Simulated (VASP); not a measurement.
The system is CoS.

```xyz
2
Lattice="3.1098 0.0000 0.0000 0.0000 3.1098 0.0000 0.0000 0.0000 3.1098" Properties=species:S:1:pos:R:3 pbc="T T T"
Co    0.0000    0.0000    0.0000
S     1.5549    1.5549    1.5549
```

Measurements of this composition are mostly on another form, of space group No. 194.

Base run:

```yaml
Program: VASP 6.6.1
Functional: LDA
Potentials_or_basis: VASP PAW LDA potentials, release 64 (Co, S)
Cutoff: 520 eV
k_mesh: 6 × 6 × 6
Occupations: gaussian, width 0.05 eV
Spin: no spin polarisation
Hubbard_terms: Co d U = 6 eV
```

Its results: band gap on the k mesh none (metal or under the smearing width); pressure -31.0 GPa.

Problem. The run is repeated on the same cell with these changes: spin from no spin polarisation to collinear spin, random start; further incar settings from ALGO = Fast; EDIFF = 1e-06; NBANDS = 14 to ALGO = Fast; EDIFF = 1e-06. What comes out?

Solution. Band gap on the k mesh none (metal or under the smearing width); pressure -8.1 GPa; net moment -2.28 μB per cell; site moments Co -2.12; S -0.11 μB.

Caveats: the pressure on the cell as given is tens of GPa (some runs); U without spin polarisation on a metal has little footing (some runs); a cell with one magnetic atom can't hold antiferromagnetic order, which such compounds often take (some runs).

Of two timed runs behind this (LDA+U single point; inputs of 2 atoms), the shorter took 5 s of wall time and the longer 11 s, on one MPI rank of Intel Xeon 6975P-C (Granite Rapids). Launch command: `mpirun -np 1 vasp_std > vasp.out`. The hosts were shared, so the times are rough.
